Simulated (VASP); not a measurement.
Input for VASP

### INCAR
```
SYSTEM = PbI2
PREC = Accurate
ENCUT = 400
EDIFF = 1E-6
NELM = 25
ALGO = VeryFast
LREAL = .FALSE.
LASPH = .TRUE.
ISMEAR = 0
SIGMA = 0.05
GGA = PE
LMAXMIX = 4
LWAVE = .FALSE.
LCHARG = .FALSE.
ISIF = 2
HFSCREEN = 0.2
AEXX = 0.25
LHFCALC = .TRUE.
PRECFOCK = Fast
ISYM = 3
```

**KPOINTS**
```
Automatic mesh
0
Gamma
2 2 2
0 0 0
```

### POSCAR
```
PbI2
1
    2.2800000000    -3.9490760000     0.0000000000
    2.2800000000     3.9490760000     0.0000000000
    0.0000000000     0.0000000000     6.9800000000
Pb I
1 2
Direct
  0.0000000000   0.0000000000   0.0000000000
  0.3333330000   0.6666670000   0.2680000000
  0.6666670000   0.3333330000   0.7320000000
```

POTCAR, in this order: Pb_d I (PBE.64 set). Program: vasp_std.

The run wrote:

**standard output**
```
 POSCAR found type information on POSCAR PbI
 POSCAR found :  2 types and       3 ions
 Reading from existing POTCAR
 Reading from existing POTCAR
 LDA part: xc-table for (Slater+PW92), standard interpolation
 POSCAR, INCAR and KPOINTS ok, starting setup
 WAVECAR not read
 entering main loop
       N       E                     dE             d eps       ncg     rms          rms(c)
RMM:   1    -0.468413901054E+04   -0.46841E+04   -0.96738E+03    72   0.105E+03
RMM:   2    -0.486301955471E+04   -0.17888E+03   -0.31089E+03    72   0.313E+02
RMM:   3    -0.484601020437E+04    0.17009E+02   -0.48589E+02    72   0.179E+02
RMM:   4    -0.485578615204E+04   -0.97759E+01   -0.14143E+02    72   0.110E+02
RMM:   5    -0.486027536319E+04   -0.44892E+01   -0.10424E+02    72   0.888E+01
RMM:   6    -0.486024010622E+04    0.35257E-01   -0.85399E+01    72   0.807E+01
RMM:   7    -0.486000555042E+04    0.23456E+00   -0.73103E+01    72   0.694E+01
RMM:   8    -0.485991744163E+04    0.88109E-01   -0.71334E+01    72   0.675E+01
RMM:   9    -0.485666642895E+04    0.32510E+01   -0.35526E+01   217   0.630E+01
RMM:  10    -0.485690735129E+04   -0.24092E+00   -0.22259E+00   219   0.896E+00
RMM:  11    -0.485673659015E+04    0.17076E+00   -0.17830E+00   234   0.543E+00
RMM:  12    -0.485675614527E+04   -0.19555E-01   -0.15747E+00   228   0.477E+00    0.251E+01
RMM:  13     0.942134794670E+02    0.49510E+04   -0.59239E+01   288   0.738E+01    0.126E+01
RMM:  14     0.912049808007E+02   -0.30085E+01   -0.30708E+00   259   0.123E+01    0.769E+00
RMM:  15     0.917326890494E+02    0.52771E+00   -0.14099E+00   228   0.798E+00    0.426E+00
RMM:  16     0.918837838058E+02    0.15109E+00   -0.12207E+00   235   0.546E+00    0.241E+00
RMM:  17     0.920100234845E+02    0.12624E+00   -0.12622E+00   239   0.509E+00    0.127E+00
RMM:  18     0.920428849294E+02    0.32861E-01   -0.12144E+00   239   0.497E+00    0.703E-01
RMM:  19     0.920805196522E+02    0.37635E-01   -0.12479E+00   243   0.511E+00    0.446E-01
RMM:  20     0.920672231308E+02   -0.13297E-01   -0.12078E+00   247   0.512E+00    0.246E-01
RMM:  21     0.920933491875E+02    0.26126E-01   -0.12477E+00   244   0.511E+00    0.197E-01
RMM:  22     0.920713329117E+02   -0.22016E-01   -0.12055E+00   248   0.520E+00    0.110E-01
RMM:  23     0.920968374775E+02    0.25505E-01   -0.12508E+00   250   0.522E+00    0.121E-01
RMM:  24     0.920751450786E+02   -0.21692E-01   -0.12131E+00   248   0.513E+00    0.673E-02
RMM:  25     0.920920086315E+02    0.16864E-01   -0.12481E+00   253   0.516E+00

 -----------------------------------------------------------------------------
|                                                                             |
|           W    W    AA    RRRRR   N    N  II  N    N   GGGG   !!!           |
|           W    W   A  A   R    R  NN   N  II  NN   N  G    G  !!!           |
|           W    W  A    A  R    R  N N  N  II  N N  N  G       !!!           |
|           W WW W  AAAAAA  RRRRR   N  N N  II  N  N N  G  GGG   !            |
|           WW  WW  A    A  R   R   N   NN  II  N   NN  G    G                |
|           W    W  A    A  R    R  N    N  II  N    N   GGGG   !!!           |
|                                                                             |
|     The electronic self-consistency was not achieved in the given           |
|     number of steps (NELM). The forces and other quantities evaluated       |
|     might not be reliable so examine the results carefully. If you find     |
|     spurious results, we suggest increasing NELM, if you were close to      |
|     convergence or switching to a different ALGO or adjusting the           |
|     density mixing parameters otherwise.                                    |
|                                                                             |
 -----------------------------------------------------------------------------

   1 F= 0.92092009E+02 E0= 0.92092009E+02  d E =-.279971E-13
```

File OUTCAR:
```
------------------------ aborting loop EDIFF was not reached (unconverged)  ----------------------------
  FORCE on cell =-STRESS in cart. coord.  units (eV):
  Direction    XX          YY          ZZ          XY          YZ          ZX
  --------------------------------------------------------------------------------------
  Total      -99.8544302    -99.8544383   -101.7434187      0.0000000      0.0000000     -0.0000000
  in kB    -1272.8058516  -1272.8059539  -1296.8840574      0.0000000      0.0000000     -0.0000000
  external PRESSURE =   -1280.8319543 kB  Pullay stress =       0.0000000 kB
  volume of cell :      125.69
      direct lattice vectors                 reciprocal lattice vectors
     2.280000000 -3.949076000  0.000000000     0.219298246 -0.126611896  0.000000000
     2.280000000  3.949076000  0.000000000     0.219298246  0.126611896  0.000000000
     0.000000000  0.000000000  6.980000000     0.000000000  0.000000000  0.143266476
  FREE ENERGIE OF THE ION-ELECTRON SYSTEM (eV)
  ---------------------------------------------------
  free  energy   TOTEN  =        92.0920086315 eV

  energy  without entropy=       92.0920086315  energy(sigma->0) =       92.09200863

  exchange ACFDT corr.  =        -0.00000000  see jH, gK, PRB 81, 115126
```
(Selected blocks of OUTCAR.)

Problem. Read the log: what went wrong, and how is it fixed?

Solution. The cause: a hybrid functional was run with ALGO = VeryFast. Convergence was not reached. Against the sound run, the energy per atom (σ→0) goes up by 34.093 eV/atom; the pressure decreases by 129.61 GPa. To mend it, set ALGO = Normal.

The mended run (HSE06 screened hybrid, plane waves, VASP's PBE PAW potentials (set 64)) converges, and its OSZICAR ends with
```
   1 F= -.10187427E+02 E0= -.10187427E+02  d E =-.995749E-18
```

The compound is PbI2 in the 1T layered structure. The cell was not relaxed at this level.
